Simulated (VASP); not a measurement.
Calculation: PBE GGA with D3 dispersion (Becke-Johnson damping), VASP's PBE PAW potentials (set 64) (plane waves; VASP 6.6.1).

Input for VASP

File KPOINTS:
```
Automatic mesh
0
Gamma
  8 8 8
0 0 0
```

INCAR:
```
SYSTEM = HfSi2
PREC = Accurate
ENCUT = 400
EDIFF = 1E-6
NELM = 100
ALGO = Normal
LREAL = .FALSE.
LASPH = .TRUE.
ISMEAR = 1
SIGMA = 0.1
GGA = PE
IVDW = 12
LMAXMIX = 6
LWAVE = .FALSE.
LCHARG = .FALSE.
IBRION = 2
ISIF = 3
NSW = 60
EDIFFG = -0.02
```

### POSCAR
```
HfSi2
1
    1.8365740960    -7.1449967022     0.0000000000
    1.8365740960     7.1449967022    -0.0000000000
    0.0000000000     0.0000000000     3.6195802052
Si Hf
4 2
Direct
  0.5554737239   0.4445262761   0.2500000000
  0.4445262761   0.5554737239   0.7500000000
  0.2501219032   0.7498780968   0.2500000000
  0.7498780968   0.2501219032   0.7500000000
  0.8959387306   0.1040612694   0.2500000000
  0.1040612694   0.8959387306   0.7500000000
```

POTCAR, in this order: Si Hf_pv (PBE.64 set). Program: vasp_std.

The resulting files:

OSZICAR:
```
       N       E                     dE             d eps       ncg     rms          rms(c)
DAV:   1     0.106512113408E+03    0.10651E+03   -0.15693E+04  4644   0.122E+03
DAV:   2    -0.386463471212E+02   -0.14516E+03   -0.14203E+03  5638   0.271E+02
DAV:   3    -0.460227639018E+02   -0.73764E+01   -0.72584E+01  6002   0.432E+01
DAV:   4    -0.461430372006E+02   -0.12027E+00   -0.11947E+00  5690   0.635E+00
DAV:   5    -0.461450894931E+02   -0.20523E-02   -0.20511E-02  5874   0.733E-01    0.680E+01
DAV:   6    -0.449883704286E+02    0.11567E+01   -0.36009E+00  5334   0.862E+00    0.426E+01
DAV:   7    -0.449129801564E+02    0.75390E-01   -0.12009E+00  5666   0.597E+00    0.377E+00
DAV:   8    -0.448678525481E+02    0.45128E-01   -0.32241E-01  5314   0.275E+00    0.101E+00
DAV:   9    -0.448688858093E+02   -0.10333E-02   -0.16848E-02  5814   0.749E-01    0.650E-01
DAV:  10    -0.448684501978E+02    0.43561E-03   -0.28489E-03  5448   0.225E-01    0.370E-01
DAV:  11    -0.448684515677E+02   -0.13699E-05   -0.16057E-04  5766   0.693E-02    0.407E-02
DAV:  12    -0.448684493289E+02    0.22388E-05   -0.11651E-05  5690   0.183E-02    0.134E-02
DAV:  13    -0.448684486331E+02    0.69584E-06   -0.29048E-06  4792   0.942E-03
   1 F= -.47702269E+02 E0= -.47702155E+02  d E =-.477023E+02
       N       E                     dE             d eps       ncg     rms          rms(c)
DAV:   1    -0.448658125687E+02    0.26368E-02   -0.59007E-01  5070   0.506E+00    0.143E+00
DAV:   2    -0.448612163446E+02    0.45962E-02   -0.20394E-02  5784   0.894E-01    0.355E-01
DAV:   3    -0.448593947466E+02    0.18216E-02   -0.27267E-03  5882   0.296E-01    0.146E-01
DAV:   4    -0.448589892721E+02    0.40547E-03   -0.72443E-04  6182   0.158E-01    0.924E-02
DAV:   5    -0.448589670654E+02    0.22207E-04   -0.70704E-05  5784   0.502E-02    0.616E-02
DAV:   6    -0.448589662217E+02    0.84364E-06   -0.12655E-05  5880   0.202E-02    0.877E-03
DAV:   7    -0.448589665402E+02   -0.31845E-06   -0.59649E-07  3678   0.471E-03
   2 F= -.47707183E+02 E0= -.47707124E+02  d E =-.491376E-02
       N       E                     dE             d eps       ncg     rms          rms(c)
DAV:   1    -0.448580866585E+02    0.87956E-03   -0.23935E-03  5124   0.322E-01    0.924E-02
DAV:   2    -0.448580678813E+02    0.18777E-04   -0.83113E-05  5796   0.571E-02    0.228E-02
DAV:   3    -0.448580605435E+02    0.73378E-05   -0.11415E-05  5894   0.191E-02    0.941E-03
DAV:   4    -0.448580590940E+02    0.14495E-05   -0.27671E-06  4466   0.101E-02    0.547E-03
DAV:   5    -0.448580592022E+02   -0.10829E-06   -0.49219E-07  3156   0.472E-03
   3 F= -.47707201E+02 E0= -.47707145E+02  d E =-.493174E-02
       N       E                     dE             d eps       ncg     rms          rms(c)
DAV:   1    -0.448753971620E+02   -0.17338E-01   -0.14889E-01  4812   0.260E+00    0.958E-01
DAV:   2    -0.448737122923E+02    0.16849E-02   -0.70770E-03  5652   0.530E-01    0.228E-01
DAV:   3    -0.448730967962E+02    0.61550E-03   -0.11321E-03  5604   0.202E-01    0.115E-01
DAV:   4    -0.448729580324E+02    0.13876E-03   -0.20436E-04  5764   0.927E-02    0.106E-01
DAV:   5    -0.448729354034E+02    0.22629E-04   -0.30684E-05  5742   0.313E-02    0.476E-02
DAV:   6    -0.448729323566E+02    0.30468E-05   -0.35760E-06  5286   0.861E-03    0.907E-03
DAV:   7    -0.448729318695E+02    0.48712E-06   -0.14728E-07  3078   0.248E-03
   4 F= -.47707834E+02 E0= -.47707805E+02  d E =-.633063E-03
       N       E                     dE             d eps       ncg     rms          rms(c)
DAV:   1    -0.448694910039E+02    0.34414E-02   -0.10053E-02  4800   0.676E-01    0.248E-01
DAV:   2    -0.448693791629E+02    0.11184E-03   -0.47515E-04  5634   0.138E-01    0.590E-02
DAV:   3    -0.448693386922E+02    0.40471E-04   -0.76481E-05  5608   0.527E-02    0.300E-02
DAV:   4    -0.448693304159E+02    0.82763E-05   -0.13629E-05  5764   0.239E-02    0.277E-02
DAV:   5    -0.448693300752E+02    0.34067E-06   -0.18169E-06  3630   0.805E-03
   5 F= -.47707921E+02 E0= -.47707887E+02  d E =-.720157E-03
       N       E                     dE             d eps       ncg     rms          rms(c)
DAV:   1    -0.448699968388E+02   -0.66642E-03   -0.37135E-02  4656   0.127E+00    0.132E-01
DAV:   2    -0.448700392793E+02   -0.42441E-04   -0.15362E-03  5772   0.244E-01    0.548E-02
DAV:   3    -0.448700114824E+02    0.27797E-04   -0.47392E-05  5930   0.404E-02    0.320E-02
DAV:   4    -0.448700016857E+02    0.97967E-05   -0.13827E-05  6188   0.233E-02    0.125E-02
DAV:   5    -0.448700010569E+02    0.62882E-06   -0.23152E-06  3794   0.951E-03
   6 F= -.47708387E+02 E0= -.47708358E+02  d E =-.466536E-03
       N       E                     dE             d eps       ncg     rms          rms(c)
DAV:   1    -0.448704312806E+02   -0.42959E-03   -0.56124E-02  4668   0.156E+00    0.158E-01
DAV:   2    -0.448704952602E+02   -0.63980E-04   -0.23180E-03  5778   0.300E-01    0.688E-02
DAV:   3    -0.448704540822E+02    0.41178E-04   -0.69977E-05  5950   0.491E-02    0.411E-02
DAV:   4    -0.448704390118E+02    0.15070E-04   -0.21066E-05  6204   0.288E-02    0.159E-02
DAV:   5    -0.448704380922E+02    0.91967E-06   -0.39434E-06  5218   0.119E-02
   7 F= -.47708580E+02 E0= -.47708559E+02  d E =-.658818E-03
```

**OUTCAR**
```
------------------------ aborting loop because EDIFF is reached ----------------------------------------
 Edisp (eV)   -2.83814
  FORCE on cell =-STRESS in cart. coord.  units (eV):
  Direction    XX          YY          ZZ          XY          YZ          ZX
  --------------------------------------------------------------------------------------
  Total      -0.00357     0.01477     0.00706     0.00000    -0.00000     0.00000
  in kB      -0.06031     0.24942     0.11927     0.00000    -0.00000     0.00000
  external pressure =        0.10 kB  Pullay stress =        0.00 kB
  volume of cell :       94.86
      direct lattice vectors                 reciprocal lattice vectors
     1.818737116 -7.172472308 -0.000000000     0.274916037 -0.069710970  0.000000000
     1.818737116  7.172472308  0.000000000     0.274916037  0.069710970 -0.000000000
     0.000000000  0.000000000  3.635829881     0.000000000 -0.000000000  0.275040371
  FREE ENERGIE OF THE ION-ELECTRON SYSTEM (eV)
  ---------------------------------------------------
  free  energy   TOTEN  =       -47.7085797612 eV

  energy  without entropy=      -47.7085187683  energy(sigma->0) =      -47.70855943

 reached required accuracy - stopping structural energy minimisation
```
(Selected blocks of OUTCAR.)

CONTCAR:
```
HfSi2
   1.00000000000000
     1.8187371158053431   -7.1724723082311748   -0.0000000000000000
     1.8187371158053431    7.1724723082311748    0.0000000000000000
     0.0000000000000000    0.0000000000000000    3.6358298807888221
  Si              Hf
     4     2
Direct
     0.5548736724659767    0.4451263275340233    0.2500000000000000
     0.4451263275340233    0.5548736724659767    0.7500000000000000
     0.2498422110494201    0.7501577889505798    0.2500000000000000
     0.7501577889505798    0.2498422110494201    0.7500000000000000
     0.8952697966897237    0.1047302033102761    0.2500000000000000
     0.1047302033102761    0.8952697966897237    0.7500000000000000
```

The structure comes from a measured HfSi2 entry (Cmcm) of the Crystallography Open Database, whose conditions weren't checked. This run relaxes it. Symmetry was kept, so distortions that lower it aren't found. The start is the result of an earlier pass.
